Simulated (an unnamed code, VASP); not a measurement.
# Cross-check of YHf between VASP and the unnamed code

One calculation is typed for both programs; each brings its own data sets. How far apart do they land? The cell is generated by rule, not measured, and may not be a known phase. The cell is taken from a series of runs on this material, whose earlier steps may have relaxed, scaled, displaced or heated it; both programs get it as it stands.

Calculated with the unnamed code; plane waves, with VASP 6.6.1 beside it; LDA.

The structure was built from a prototype and need not be the compound's stable phase.

**1. Set-up**

Symmetry: Pm-3m, No. 221, cubic system. The conventional cell has a = 3.647 Å, b = 3.647 Å, c = 3.647 Å, α = 90.00°, β = 90.00°, γ = 90.00°. Nearest to Hf lie 8 Y at 3.16 Å. Nearest to Y lie 8 Hf at 3.16 Å. Farther neighbours are not listed.

**2. The unnamed code: zone-centre phonons, LDA**

Unnamed-code runs on norm-conserving files, of PseudoDojo where its log says so.

Second derivatives magnify differences that forces hide, and they need a tight electronic threshold.

The input, input.yaml:

```yaml
crystal:
  lattice:
    - [3.647002944, 0.0, 0.0]
    - [0.0, 3.647002944, 0.0]
    - [0.0, 0.0, 3.647002944]
  atoms:
    - { symbol: Hf, position: [0.0, 0.0, 0.0] }
    - { symbol: "Y", position: [0.5, 0.5, 0.5] }
kpoints:
  mp_grid: { grid: [8, 8, 8] }
hamiltonian:
  xc: lda
  pseudopotentials: { kind: nc, accuracy: standard }
scf:
  occupations: { method: gaussian, width: 0.27211 }
output:
  eigenvalues: true
phonons:
  method: dfpt
  qmesh: [2, 2, 2]
  temperatures: { t_max: 1000, t_step: 50 }
  qpath:
    path:
      - [[0.0, 0.0, 0.0], [0.0, 0.5, 0.0], [0.5, 0.5, 0.0], [0.0, 0.0, 0.0], [0.5, 0.5, 0.5], [0.0, 0.5, 0.0]]
      - [[0.5, 0.5, 0.5], [0.5, 0.5, 0.0]]
    npoints: 12
```

Command:

```bash
dft run input.yaml --threads 4 --pin off --max-ram 8192MiB --backend cpu --events-out ev --progress --plain --runs-dir out
```

The program printed:

```text
Engine: dft, aarch64-unknown-linux-gnu
Pseudopotentials: kind: nc
Pseudopotential: Hf, nc, valence charge 12, recommended cutoff 789.130201 eV (normal), Hf.nc.paw (PseudoDojo's, or run here from an input of PseudoDojo's; its table is named by hamiltonian.pseudopotentials.accuracy)
Pseudopotential: Y, nc, valence charge 11, recommended cutoff 979.609905 eV (normal), Y.nc.paw (PseudoDojo's, or run here from an input of PseudoDojo's; its table is named by hamiltonian.pseudopotentials.accuracy)
Functional definition: SPW92
  exchange = slater_x
  correlation = pw_c
Crystal: 2 atoms, lattice volume = 48.507 Å³
Basis set: ecut = 979.609905 eV, 3407 PW (Γ), exchange–correlation on 80×80×80 points (8 copies of the dense FFT grid, shifted against one another)
Bands: 16, of which v1, the nominal top of the filled ones, is band 12 counted from 1 (11 counted from 0)
Symmetry: 48 space group operations
k-points: 35 of 512
Non-local potential: Hf, projectors of the file, l = 0: 2, l = 1: 2, l = 2: 2, l = 3: 2
Non-local potential: Y, projectors of the file, l = 0: 2, l = 1: 2, l = 2: 2
Initial density: superposition of atomic densities (chi_scale 0.1, normalization cell, long waves kept (reshape's long-wave potential 0.00 eV rms))
Initial wavefunctions: pseudopotential atomic-orbital guess
Functional: x = slater, c = lda
SCF iter   1: F=—  HF=-2647.327804 eV  |F-HF|=—  |Δ(HF+E_count)|=         —  Δρ=2.64e-2  dr2=6.74e-1  ethr=3.10e-3  ⟨swp⟩=5.8  Hψ=2798  notcnv=0
preconditioner: auto → none  [metal: Δε(μ)=0.020 eV  Ē_g=3.720 eV  σ=0.272 eV  W_gap=0.04  n_scr=6 (ndim 8)  ℏωp=14.1 eV  f_vac=0.000  D(μ)=3.77/eV (n_scr^D=32)  sad-step TF]
SCF iter   2: F=—  HF=-2647.170908 eV  |F-HF|=—  |Δ(HF+E_count)|=   1.57e-1  Δρ=1.39e-2  dr2=1.57e-1  ethr=2.93e-3  ⟨swp⟩=1.8  Hψ=980  notcnv=0  defer=2
SCF iter   3: F=—  HF=-2647.127630 eV  |F-HF|=—  |Δ(HF+E_count)|=   4.33e-2  Δρ=4.17e-3  dr2=2.08e-2  ethr=6.81e-4  ⟨swp⟩=2.7  Hψ=970  notcnv=0  defer=2
SCF iter   4: F=—  HF=-2647.122292 eV  |F-HF|=—  |Δ(HF+E_count)|=   5.34e-3  Δρ=8.27e-4  dr2=2.01e-4  ethr=9.04e-5  ⟨swp⟩=2.2  Hψ=789  notcnv=0  defer=2
SCF iter   5: F=—  HF=-2647.122207 eV  |F-HF|=—  |Δ(HF+E_count)|=   8.47e-5  Δρ=1.82e-4  dr2=1.98e-5  ethr=8.72e-7  ⟨swp⟩=3.0  Hψ=1092  notcnv=0  defer=2
SCF iter   6: F=—  HF=-2647.122204 eV  |F-HF|=—  |Δ(HF+E_count)|=   3.64e-6  Δρ=2.84e-5  dr2=4.51e-7  ethr=8.60e-8  ⟨swp⟩=2.3  Hψ=852  notcnv=0  defer=2
SCF iter   7: F=—  HF=-2647.122202 eV  |F-HF|=—  |Δ(HF+E_count)|=   1.84e-6  Δρ=3.73e-6  dr2=8.31e-9  ethr=1.96e-9  ⟨swp⟩=2.6  Hψ=1022  notcnv=0  defer=3
SCF iter   8: F=—  HF=-2647.122202 eV  |F-HF|=—  |Δ(HF+E_count)|=   1.61e-9  Δρ=4.17e-7  dr2=5.83e-11  ethr=3.61e-11  ⟨swp⟩=2.5  Hψ=1036  notcnv=0  defer=3
SCF iter   9: F=-2647.122202 eV  HF=-2647.122202 eV  |F-HF|=4.09e-12  |Δ(HF+E_count)|=  3.59e-11  Δρ=9.84e-8  dr2=4.79e-12  ethr=1.00e-12  ⟨swp⟩=11.8  Hψ=4019  notcnv=0
SCF 1 converged in 9 iterations: F = -2647.122202 eV  dr2 = 4.79e-12
phonons: the bands overlap, so this run is a metal and interpolates without the dipole-dipole term. If the crystal is really an insulator or semiconductor, its LO-TO splitting is missing
NSCF: frozen V_eff on 35 k-points
NSCF: frozen V_eff on 75 k-points
DFPT response loops at q = (0, 0, 0) (fractional): preconditioner auto → Kerker (q_TF=auto, 2.409 Å⁻¹) (partly filled bands, converged f_vac=0.000); β = 1.00, the filter's whole step (`scf.mixing.beta` (0.50) is not read by the response loops under this deck's `scf.mixing.preconditioner`; to damp them name `kerker` or `kerker_dos`, under which they read `scf.mixing.beta`, and type it under 1.00, their step now; both keys bind the ground state too); Broyden in place of MSR1
NSCF: frozen V_eff on 250 k-points
DFPT response loops at q = (0, 0, -0.5) (fractional): mixed as the last ones told, above
NSCF: frozen V_eff on 250 k-points
DFPT response loops at q = (0, -0.5, -0.5) (fractional): mixed as the last ones told, above
NSCF: frozen V_eff on 150 k-points
DFPT response loops at q = (-0.5, -0.5, -0.5) (fractional): mixed as the last ones told, above
SCF converged after 9 iterations
Free energy (F): -2647.122202 eV
Harris-Foulkes:  -2647.122202 eV  (|F-HF|=4.09e-12)
Internal energy: -2646.985415 eV  (E = F + TS)
E sigma→0 (E₀):  -2647.053808 eV
Entropy (-TS):   -0.136787 eV (-68.394 meV/atom)
Fermi energy:    12.984223 eV
--- Per-component energies (eV) ---
  E_band       = -233.086007
  E_kinetic    = 713.022228
  E_local      = -1392.101675  (includes V_loc(G=0)·N_el)
  E_nonlocal   = 183.836702
  E_hartree    = 351.766924
  E_xc         = -601.204391
  E_vxc        = -441.377096  (∫ρ·V_xc dr)
  E_ewald      = -1902.305203
  E_smearing   = -0.136787  (= −TS)
  E_closure    = -0.000000  (closes the sum)
  Σ components = -2647.122202   (vs F -2647.122202, Δ=0.00e0)
--- Band table (eV; the first three rows and the last of 35) ---
  k-point 0: bands = [... 8 lower, 6.9883, 10.6782, 10.6782, 14.5738, 14.5738, 14.5738, 17.3212, 17.3212]
  k-point 1: bands = [... 8 lower, 7.2648, 10.8283, 10.8721, 14.5148, 14.5148, 14.6977, 16.8124, 17.4816]
  k-point 2: bands = [... 8 lower, 8.0390, 11.2661, 11.2718, 14.4212, 14.4212, 15.0558, 15.6576, 16.7670]
  k-point 34: bands = [... 8 lower, 12.5966, 12.5966, 12.5966, 12.7631, 12.7631, 12.7631, 17.3238, 17.4640]
--- Phonons (Γ-DFPT): 2 representative perturbations + reference (Σ response iterations 5) ---
  ASR residual: 2.323e-4 → 0.000e0 eV/Å²; symmetrization residual: 7.823e-6 eV/Å²
  ASR residual per site (eV/Å²): 6.17e-5 2.32e-4
  Γ frequencies (cm⁻¹): 0.00 0.00 0.00 147.59 147.59 147.59
--- Phonons (arbitrary-q DFPT): 4 irreducible q on the 2×2×2 mesh ---
  q = [0.0000, 0.0000, 0.0000] (star 1, of the zone-centre solve; hermiticity 3.29e-6, symmetrization 2.04e-14): -0.00 0.00 0.00 147.59 147.59 147.59
  q = [0.0000, 0.0000, -0.5000] (star 3, 4 solved perturbations in 400 linear systems a pass and spin channel, the states on 125 of 512 k-point pairs; hermiticity 2.45e-13, symmetrization 1.97e-13, the responses' own estimated error 2.2e-4 eV/Å²): -23.14 77.30 77.30 102.27 102.27 121.59
  q = [0.0000, -0.5000, -0.5000] (star 3, 4 solved perturbations in 400 linear systems a pass and spin channel, the states on 125 of 512 k-point pairs; hermiticity 1.84e-7, symmetrization 1.31e-13, the responses' own estimated error 2.1e-4 eV/Å²): -93.71 -93.71 77.94 90.97 136.19 136.19
  q = [-0.5000, -0.5000, -0.5000] (star 1, 2 solved perturbations on 75 of 512 k-point pairs; hermiticity 1.42e-12, symmetrization 1.77e-12, the responses' own estimated error 1.8e-4 eV/Å²): -59.83 -59.83 -59.83 89.51 89.51 89.51
  sum rule: each row above includes the acoustic sum rule's correction from the zone centre's row sums; it moved no ω² by more than (0.84 cm⁻¹)²
  mesh force constants: q→R imaginary residual 4.31e-17; ASR residual 2.323e-4 → 0.000e0 eV/Å²; symmetrization residual 3.997e-15 eV/Å²
  interpolated dispersion: 74 rows × 6 modes
  density of states and harmonic sums: on the 18×18×18 q-mesh, interpolated from the force constants of a 2×2×2 supercell (no non-analytic term)
  largest difference from the sums on the solved wave vectors: F 8.23e-2 eV, S 9.96e-5 and C_V 2.25e-5 eV/K
  zero-point energy: 0.026444 eV/cell   skipped modes (ω ≤ 0): 377, of them read as no rigid motion or as one in doubt: 374 (1.675e0 modes/cell left out, lowest -93.71 cm⁻¹)   left out of the sums: 2.79e-1 of the cell's modes: C_V's classical limit lies that fraction below 3 k_B per atom; for a crystal, a wire or a layer, F and S can be off by more, and a phonons.interpolated_qmesh denser along its periods is the remedy for the sampling
```

Wall time 52 s (4 threads of Arm Neoverse V1, shared host); peak memory 1 GiB.

[end of part 1 of 2]

[Lines on the potential files, build, host, timing and source positions are cut from VASP's logs without a mark.]

[Logs are printed without paths, hosts, clocks, repeated set-up lines and the standing remarks that a program may print on its own settings, such as how far it seeks lower states.]

[Hosts, paths, dates, database ids (printed as entryN), source tags and the programs' standing remarks are cut or masked in the printed files.]

[VASP runs that did not converge can be left out without a line of their own.]
